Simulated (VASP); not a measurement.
Input of a VASP 6.6.1 run:

Contents of INCAR:

```
SYSTEM = SiSnF2
ALGO     = Fast           ! electronic algorithm
DIPOL    = 0.5 0.5 0.498
EDIFF    = 1E-6           ! SCF threshold, eV
ENCUT    = 520            ! plane-wave cutoff, eV
GGA      = PE             ! functional
IDIPOL   = 3            
ISIF     = 2              ! what is computed and relaxed
ISMEAR   = 0              ! smearing method
IVDW     = 12             ! dispersion correction
LASPH    = .TRUE.         ! aspherical terms in the spheres
LCHARG   = .TRUE.         ! write CHGCAR
LDIPOL   = .TRUE.       
LELF     = .TRUE.         ! ELF
LREAL    = .FALSE.        ! projectors in reciprocal space
LVACPOTAV= .TRUE.       
LVHAR    = .TRUE.       
LWAVE    = .FALSE.        ! write WAVECAR
NBANDS   = 24             ! bands
NELM     = 100            ! most SCF steps
PREC     = Accurate       ! precision mode
SIGMA    = 0.1            ! smearing width, eV
```

KPOINTS

```
k-points
0
G
  6 6 1
  0 0 0
```

File POSCAR:

```
SiSnF2
1.0
    4.4391678169      0.0000000000      0.0000000000
   -2.2195839084      3.8444321011      0.0000000000
    0.0000000000      0.0000000000     32.0000000000
Si Sn F
1 1 2
Direct
    0.3333333333      0.6666666667      0.5106988758
    0.6666666667      0.3333333333      0.4897291033
    0.3333333333      0.6666666667      0.5618790869
    0.6666666667      0.3333333333      0.4289429339
```

Potentials or basis: VASP PAW PBE potentials, release 64 (Si, Sn_d, F).

The run is started by

```bash
$ cat potpaw_PBE.64/Si/POTCAR potpaw_PBE.64/Sn_d/POTCAR potpaw_PBE.64/F/POTCAR > POTCAR
$ mpirun -np 1 vasp_std > vasp.out
```

(1) Predict the largest force.

(2) Estimate the dispersion energy per atom.

(3) Estimate the band gap on the k mesh.

## Answers

(1) 0.193 eV/Å.

(2) -0.085 eV.

(3) 0.41 eV, direct.

Caveat: spin-orbit coupling is left out, which moves the levels of the heavy elements.

The PBE+D3(BJ) single point behind this (4 atoms in its input) took 2.4 min of wall time on one MPI rank of AMD EPYC 9R45 (Zen 5). The host was shared with other jobs.
